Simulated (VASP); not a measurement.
# From one sheet to two: 1T-BiTeI monolayer, part 3 of 5

Aim: relax 1T-BiTeI monolayer, place its levels against the vacuum, then find how two sheets stack and bind.

VASP 6.6.1, plane waves and PAW; the level of theory is named at each step.

So far. Step 2 (Relaxing the monolayer): The run ended after 10 ionic steps, 0.020 eV below its first step, once forces and stress met EDIFFG = -0.015. Step 3 (A second relaxation): The start already met the threshold, so nothing moved.

### 4. Vacuum level and density of states (continued)

Level of this step: PBE with D3(BJ); plane waves and PAW (Bi, Te, I) (VASP).

Valence density in the ca plane at fractional y = 0.000, with atoms of Bi within 0.2 Å of it. It is the smooth field of the valence electrons, not physical close to the nuclei.

Ten even steps from '0' (0.00 e/Å³) to '9' (0.32 e/Å³), each cell a mean:
```
00000000000000126862598411000000000000000000
00000000000001235898996321100000000000000000
00000000000012345678764333210000000000000000
00000000000123555544333455431000000000000000
00000000000135776432223578742000000000000000
00000000000135776432123589742100000000000000
00000000000124665432223567631000000000000000
00000000000012445555543344321000000000000000
00000000000001235799985322110000000000000000
00000000000000125886797421000000000000000000
00000000000000126850388410000000000000000000
```
Columns run along c (16.0 Å, from fractional 0.18 to 0.91 of the cell), rows up along a (4.3 Å). Atoms in or near the plane, at fractional coordinates: Bi at (0.49, 0.00).

The map of layer states is cut here 0.5 eV above the Fermi level, so it leaves out the states above that.

The vacuum level lies 5.91 eV above the highest filled level at the upper face; the two faces differ by 0.36 eV, the step that the slab's dipole of 0.032 e·Å makes.

VASP counts the dipole in electrons times Å, so a positive number points the physical dipole along −c.

The program found no field-free point at its default tolerance, but its printed level agrees with the flat part of the planar average.

### 5. The slab in a field, field -0.1

A field across the slab, with the atoms held, gives the electronic response: the dipole changes linearly with the field, and the energy has a linear term from the slab's own dipole and a quadratic one from its polarisability.

File INCAR:

```
SYSTEM = BiTeI
PREC = Normal
ENCUT = 350
EDIFF = 1E-06
NELM = 120
ISMEAR = 0
SIGMA = 0.03
LREAL = .FALSE.
ALGO = Fast
GGA = PE
IVDW = 12
NBANDS = 15
LORBIT = 11
LWAVE = .FALSE.
LCHARG = .FALSE.
KPAR = 4
IDIPOL = 3
LDIPOL = .TRUE.
DIPOL = 0.5 0.5 0.5
EFIELD = -0.1
```

File POSCAR:

```
BiTeI
1.0
    4.3368914681      0.0000000000      0.0000000000
   -2.1684457341      3.7558581848      0.0000000000
    0.0000000000      0.0000000000     22.0000000000
Bi Te I
1 1 1
Direct
    0.0000000000      0.0000000000      0.4947886926
    0.3333333333      0.6666666667      0.4157840049
    0.6666666667      0.3333333333      0.5894273024
```

File KPOINTS:

```
Automatic mesh
0
Gamma
9 9 1
0 0 0
```

The projector-augmented-wave data sets are Bi, Te and I (PBE family, release 64).

The run is started by

```console
mpirun -np 4 vasp_std
```

Output:

```text
[... set-up lines as in an earlier step ...]
 entering main loop
       N       E                     dE             d eps       ncg     rms          rms(c)
DAV:   1     0.105420193272E+03    0.10542E+03   -0.42954E+03   360   0.601E+02
DAV:   2     0.248400694586E+01   -0.10294E+03   -0.97336E+02   568   0.120E+02
DAV:   3    -0.951022824765E+01   -0.11994E+02   -0.11920E+02   444   0.497E+01
DAV:   4    -0.986492544664E+01   -0.35470E+00   -0.35453E+00   493   0.106E+01
DAV:   5    -0.987285412839E+01   -0.79287E-02   -0.79286E-02   587   0.171E+00    0.533E+00
RMM:   6    -0.963913015510E+01    0.23372E+00   -0.34832E-01   416   0.217E+00    0.352E+00
RMM:   7    -0.964966459525E+01   -0.10534E-01   -0.10023E-01   420   0.139E+00    0.133E+00
RMM:   8    -0.963451819415E+01    0.15146E-01   -0.28582E-02   422   0.777E-01    0.325E-01
RMM:   9    -0.963155987900E+01    0.29583E-02   -0.46707E-03   426   0.386E-01    0.161E-01
RMM:  10    -0.963163716034E+01   -0.77281E-04   -0.10219E-03   498   0.184E-01    0.431E-02
RMM:  11    -0.963165259731E+01   -0.15437E-04   -0.11294E-04   506   0.692E-02    0.280E-02
RMM:  12    -0.963166312384E+01   -0.10527E-04   -0.17600E-05   457   0.285E-02    0.794E-03
RMM:  13    -0.963167212170E+01   -0.89979E-05   -0.59765E-06   409   0.153E-02    0.431E-03
RMM:  14    -0.963168424427E+01   -0.12123E-04   -0.15258E-06   325   0.789E-03    0.227E-03
RMM:  15    -0.963170110637E+01   -0.16862E-04   -0.13923E-06   334   0.571E-03    0.208E-03
RMM:  16    -0.963170906594E+01   -0.79596E-05   -0.68830E-07   330   0.412E-03    0.257E-03
RMM:  17    -0.963171711910E+01   -0.80532E-05   -0.51361E-07   343   0.303E-03    0.778E-04
RMM:  18    -0.963171791145E+01   -0.79235E-06   -0.70524E-08   224   0.159E-03
   1 F= -.10459248E+02 E0= -.10459248E+02  d E =-.448547E-18
```

The job ended after 7.8 s (4 MPI ranks of AMD EPYC 7R43, shared host; peak memory 0.81 GiB).

OUTCAR, selected parts (step 5):

```text
   NELECT =      18.0000    total number of electrons

 dipolmoment           0.000000      0.000000     -0.022719 electrons x Angstroem

 E-fermi :  -2.5706

 k-point     1 :       0.0000    0.0000    0.0000
  band No.  band energies     occupation
    ...
      5      -3.7502      2.00000
      6      -3.7502      2.00000
      7      -3.2166      2.00000
      8      -3.1054      2.00000
      9      -3.1054      2.00000
     10      -1.1104      0.00000
     11      -0.4538      0.00000
     12      -0.4538      0.00000
     13       2.0683      0.00000
     14       2.8202      0.00000
    ...

 Edisp (eV)   -0.82753

  Total      -0.01307    -0.01307    -0.04733     0.00000     0.00000     0.00000
  in kB      -0.05845    -0.05845    -0.21160     0.00000     0.00000     0.00000
  external pressure =       -0.11 kB  Pullay stress =        0.00 kB

 POSITION                                       TOTAL-FORCE (eV/Angst)
 -----------------------------------------------------------------------------------
      0.00000      0.00000     10.88535         0.000000      0.000000      0.025358
     -0.00000      2.50391      9.14725        -0.000000      0.000000     -0.005160
      2.16845      1.25195     12.96740         0.000000     -0.000000     -0.020198
 -----------------------------------------------------------------------------------
    total drift:                               -0.000000      0.000000     -0.000529

  FREE ENERGIE OF THE ION-ELECTRON SYSTEM (eV)
  ---------------------------------------------------
  free  energy   TOTEN  =       -10.4592480542 eV

  energy  without entropy=      -10.4592480542  energy(sigma->0) =      -10.45924805

 vacuum level on the upper side and lower side of the slab         3.756         1.911

[... 8 parts as in an earlier step ...]

[... 9 further parts left out ...]
```

This step gave:

```yaml
electronic_cycles: 18
fermi_energy: -2.571 eV
dipole_moment: 0, 0, -0.02272 e·Å
gap_on_the_k_mesh: 1.639 eV
least_direct_gap_on_the_k_mesh: 1.992 eV
```

Energy at zero smearing: -10.45925 eV.

### 6. The slab in a field, field 0.1

INCAR, as its differences from that of step 5:

```diff
@@ -19,2 +19,2 @@
 DIPOL = 0.5 0.5 0.5
-EFIELD = -0.1
+EFIELD = 0.1
```

POSCAR is that of step 5.

KPOINTS is that of step 5.

The run is started by

```console
mpirun -np 4 vasp_std
```

Output:

```text
[... set-up lines as in an earlier step ...]
 entering main loop
       N       E                     dE             d eps       ncg     rms          rms(c)
DAV:   1     0.105813728530E+03    0.10581E+03   -0.42943E+03   360   0.601E+02
DAV:   2     0.278810286970E+01   -0.10303E+03   -0.97529E+02   596   0.120E+02
DAV:   3    -0.945683902811E+01   -0.12245E+02   -0.12171E+02   416   0.504E+01
DAV:   4    -0.986989109575E+01   -0.41305E+00   -0.41286E+00   513   0.112E+01
[...]
RMM:  19    -0.963813954622E+01   -0.37300E-05   -0.92519E-08   223   0.156E-03    0.331E-04
RMM:  20    -0.963814097706E+01   -0.14308E-05   -0.69790E-08   221   0.139E-03    0.246E-04
RMM:  21    -0.963814197486E+01   -0.99781E-06   -0.14345E-08   173   0.119E-03
   1 F= -.10465672E+02 E0= -.10465672E+02  d E =-.183064E-13
```

Elapsed: 9 s, on 4 MPI ranks; peak memory 0.79 GiB; 34 s of CPU time.

OUTCAR, selected parts (step 6):

```text
 Edisp (eV)   -0.82753

  Total      -0.00137    -0.00137     0.00006     0.00000     0.00000    -0.00000
  in kB      -0.00612    -0.00612     0.00027     0.00000     0.00000    -0.00000
  external pressure =       -0.00 kB  Pullay stress =        0.00 kB

 POSITION                                       TOTAL-FORCE (eV/Angst)
 -----------------------------------------------------------------------------------
      0.00000      0.00000     10.88535        -0.000000      0.000000     -0.025738
     -0.00000      2.50391      9.14725         0.000000     -0.000000      0.008991
      2.16845      1.25195     12.96740        -0.000000      0.000000      0.016747
 -----------------------------------------------------------------------------------
    total drift:                               -0.000000      0.000000     -0.000373

  FREE ENERGIE OF THE ION-ELECTRON SYSTEM (eV)
  ---------------------------------------------------
  free  energy   TOTEN  =       -10.4656721176 eV

  energy  without entropy=      -10.4656721176  energy(sigma->0) =      -10.46567212

[... 2 parts as in an earlier step ...]

[... 1 further part left out ...]
[key lines of the parts left out:]
E-fermi :  -2.5917
```

This step gave:

```
electronic cycles              : 21
free energy (TOTEN)            : -10.47 eV
Fermi energy                   : -2.592 eV
dipole moment                  : 0, 0, 0.08705 e·Å
gap on the k-mesh              : 1.630 eV
least direct gap on the k-mesh : 1.987 eV
```

Energy at zero smearing: -10.46567 eV.

### 7. With spin-orbit coupling

This step: PBE with D3(BJ), spin-orbit coupling; plane waves and PAW (Bi, Te, I) (VASP 6.6.1).

For heavy elements spin-orbit coupling shifts the highest filled levels.

INCAR, as its differences from that of step 6:

```diff
@@ -11,4 +11,8 @@
 IVDW = 12
-NBANDS = 15
-LORBIT = 11
+LNONCOLLINEAR = .TRUE.
+MAGMOM = 0 0 0 0 0 0 0 0 0
+NBANDS = 30
+GGA_COMPAT = .FALSE.
+LASPH = .TRUE.
+LSORBIT = .TRUE.
 LWAVE = .FALSE.
@@ -19,2 +23 @@
 DIPOL = 0.5 0.5 0.5
-EFIELD = 0.1
```

POSCAR is that of step 6.

KPOINTS is that of step 6.

File KPOINTS_OPT:

```
Line mode
14
Line-mode
Reciprocal
  0.00000000   0.00000000   0.00000000 GAMMA
  0.50000000   0.00000000   0.00000000 M

  0.50000000   0.00000000   0.00000000 M
  0.33333333   0.33333333   0.00000000 K

  0.33333333   0.33333333   0.00000000 K
  0.00000000   0.00000000   0.00000000 GAMMA
```

The run is started by

```console
mpirun -np 4 vasp_ncl
```

Output:

```text
[... set-up lines as in an earlier step ...]
 entering main loop
       N       E                     dE             d eps       ncg     rms          rms(c)
DAV:   1     0.108500894246E+03    0.10850E+03   -0.41408E+03  1140   0.599E+02
DAV:   2     0.514639782021E+01   -0.10335E+03   -0.99391E+02  1838   0.126E+02
DAV:   3    -0.985747235399E+01   -0.15004E+02   -0.14902E+02  1454   0.536E+01
DAV:   4    -0.104595792841E+02   -0.60211E+00   -0.60166E+00  1502   0.128E+01
DAV:   5    -0.104713485813E+02   -0.11769E-01   -0.11769E-01  1600   0.233E+00    0.650E+00
RMM:   6    -0.103108686157E+02    0.16048E+00   -0.23310E-01  1296   0.183E+00    0.407E+00
RMM:   7    -0.103087419508E+02    0.21267E-02   -0.54089E-02  1371   0.101E+00    0.256E+00
RMM:   8    -0.103132666773E+02   -0.45247E-02   -0.16410E-02  1450   0.683E-01    0.285E-01
RMM:   9    -0.103113751451E+02    0.18915E-02   -0.35576E-03  1343   0.338E-01    0.151E-01
RMM:  10    -0.103114073461E+02   -0.32201E-04   -0.80073E-04  1528   0.174E-01    0.890E-02
RMM:  11    -0.103114261310E+02   -0.18785E-04   -0.15003E-04  1399   0.830E-02    0.250E-02
RMM:  12    -0.103114426193E+02   -0.16488E-04   -0.51245E-05  1706   0.446E-02    0.240E-02
RMM:  13    -0.103114489930E+02   -0.63737E-05   -0.66861E-06  1488   0.157E-02    0.187E-02
RMM:  14    -0.103114719254E+02   -0.22932E-04   -0.45684E-06  1350   0.105E-02    0.110E-02
RMM:  15    -0.103114851854E+02   -0.13260E-04   -0.24903E-06  1355   0.825E-03    0.376E-03
RMM:  16    -0.103114928829E+02   -0.76975E-05   -0.66011E-07  1065   0.435E-03    0.435E-03
RMM:  17    -0.103115113892E+02   -0.18506E-04   -0.86872E-07  1225   0.348E-03    0.213E-03
RMM:  18    -0.103115241258E+02   -0.12737E-04   -0.11174E-06  1291   0.325E-03    0.214E-03
RMM:  19    -0.103115257229E+02   -0.15971E-05   -0.96147E-08   840   0.135E-03    0.152E-03
RMM:  20    -0.103115290561E+02   -0.33333E-05   -0.13026E-07  1027   0.141E-03    0.491E-04
RMM:  21    -0.103115301917E+02   -0.11355E-05   -0.41199E-08   748   0.975E-04    0.471E-04
RMM:  22    -0.103115306997E+02   -0.50798E-06   -0.71645E-09   582   0.798E-04
   1 F= -.11139061E+02 E0= -.11139061E+02  d E =-.272997E-16  mag=    -0.0000    -0.0000    -0.0000
 Start KPOINTS_OPT (optional k-point list driver)
k-point batch [1-19\42]
       N       E                     dE             ncg
DAV:   1    -0.253986788008E+03   -0.47848E+04     1148
DAV:   2    -0.219923064399E+04   -0.19452E+04     1850
DAV:   3    -0.248661979336E+04   -0.28739E+03     1384
DAV:   4    -0.249900938531E+04   -0.12390E+02     1520
DAV:   5    -0.249925860352E+04   -0.24922E+00     1622
DAV:   6    -0.249926565618E+04   -0.70527E-02     1554
DAV:   7    -0.249926603079E+04   -0.37461E-03     1726
DAV:   8    -0.249926603348E+04   -0.26859E-05     1370
DAV:   9    -0.249926603356E+04   -0.82927E-07      834
[...]
k-point batch [39-42\42]
       N       E                     dE             ncg
DAV:   1     0.507258761681E+04   -0.94425E+02      240
DAV:   2     0.467612908664E+04   -0.39646E+03      396
DAV:   3     0.461046606948E+04   -0.65663E+02      312
DAV:   4     0.460811229854E+04   -0.23538E+01      308
DAV:   5     0.460806021220E+04   -0.52086E-01      340
DAV:   6     0.460805835087E+04   -0.18613E-02      310
DAV:   7     0.460805826457E+04   -0.86297E-04      370
DAV:   8     0.460805826376E+04   -0.81622E-06      288
```

Elapsed: 91 s, on 4 MPI ranks; peak memory 2.2 GiB; 6 min of CPU time.

Parts of OUTCAR (step 7):

```text
   k-points           NKPTS =     19   k-points in BZ     NKDIM =     19   number of bands    NBANDS=     30

   NELECT =      18.0000    total number of electrons

 dipolmoment           0.000000      0.000000      0.037614 electrons x Angstroem

 E-fermi :  -2.4237

 k-point     1 :       0.0000    0.0000    0.0000
  band No.  band energies     occupation
    ...
     14      -3.3107      1.00000
     15      -2.9448      1.00000
     16      -2.9448      1.00000
     17      -2.7683      1.00000
     18      -2.7683      1.00000
     19      -1.7558      0.00000
     20      -1.7558      0.00000
     21      -0.3584      0.00000
     22      -0.3584      0.00000
     23       0.1623      0.00000
    ...

 Edisp (eV)   -0.82753

  Total       0.19380     0.19380     0.30081    -0.00000     0.00000    -0.00000
  in kB       0.86647     0.86647     1.34493    -0.00000     0.00000    -0.00000
  external pressure =        1.03 kB  Pullay stress =        0.00 kB

 POSITION                                       TOTAL-FORCE (eV/Angst)
 -----------------------------------------------------------------------------------
      0.00000      0.00000     10.88535         0.000000     -0.000000      0.032782
     -0.00000      2.50391      9.14725        -0.000000      0.000000     -0.099796
      2.16845      1.25195     12.96740         0.000000      0.000000      0.067014
 -----------------------------------------------------------------------------------
    total drift:                               -0.000000      0.000000     -0.000275

  FREE ENERGIE OF THE ION-ELECTRON SYSTEM (eV)
  ---------------------------------------------------
  free  energy   TOTEN  =       -11.1390608424 eV

  energy  without entropy=      -11.1390608424  energy(sigma->0) =      -11.13906084

 vacuum level on the upper side and lower side of the slab         3.047         2.617

 Spin-Orbit-Coupling matrix elements
 Ion:    1  E_soc:     -0.9065903
 Ion:    2  E_soc:     -0.2316828
 Ion:    3  E_soc:     -0.2809403

[... 6 parts as in an earlier step ...]

[... 9 further parts left out ...]
```

LASPH is switched on together with spin-orbit coupling, so the change from the scalar run holds both. VASP adds spin-orbit coupling inside the spheres on scalar-relativistic partial waves, which describe the 6p1/2 states imperfectly, so such gaps can be off by a tenth of an eV or more.

This step gave:

```yaml
electronic_cycles: 22
free_energy_toten: -11.14 eV
fermi_energy: -2.424 eV
least_gap_on_mesh_and_path: 0.7913 eV
least_direct_gap_on_mesh_and_path: 0.9585 eV
dipole_moment: 0, 0, 0.03761 e·Å
```

On-site spin-orbit energy by atom:

```
atom  on-site spin-orbit energy (eV)
 Bi1                          -0.907
 Te2                          -0.232
  I3                          -0.281
```

Electronic bands along the path, in eV, zero at the valence-band top; v1 is the highest filled band, c1 the lowest empty one:

```
          point     v4     v3     v2     v1    c1    c2    c3    c4
              Γ  -0.38  -0.38  -0.20  -0.20  0.81  0.81  2.21  2.21
0.46 of the way  -0.72  -0.70  -0.28  -0.27  1.58  1.68  2.79  2.88
              M  -1.03  -1.03  -0.66  -0.66  1.86  1.86  3.04  3.04
0.54 of the way  -1.19  -1.16  -0.64  -0.62  2.11  2.38  3.06  3.27
              K  -1.34  -1.24  -0.69  -0.68  2.19  2.59  2.94  3.46
0.54 of the way  -0.97  -0.92  -0.24  -0.21  1.69  1.98  2.85  3.03
              Γ  -0.38  -0.38  -0.20  -0.20  0.81  0.81  2.21  2.21
```

Force by atom:

```
atom  x (eV/Å)  y (eV/Å)  z (eV/Å)    size
 Bi1    0.0000    0.0000    0.0328  0.0328
 Te2    0.0000    0.0000   -0.0998  0.0998
  I3    0.0000    0.0000    0.0670  0.0670
```

(Continued in part 4 of 5.)

[Lines on the potential files, build, host, timing and source positions are cut from VASP's logs without a mark.]

[Logs are printed without paths, hosts, clocks, repeated set-up lines and the standing remarks that a program may print on its own settings, such as how far it seeks lower states.]

[Hosts, paths, dates, database ids (printed as entryN), source tags and the programs' standing remarks are cut or masked in the printed files.]

[Runs that stopped without an error message from VASP are left out.]

[In band tables of VASP the shares of atoms and orbitals are scaled to a sum of 1 inside the atoms' spheres.]
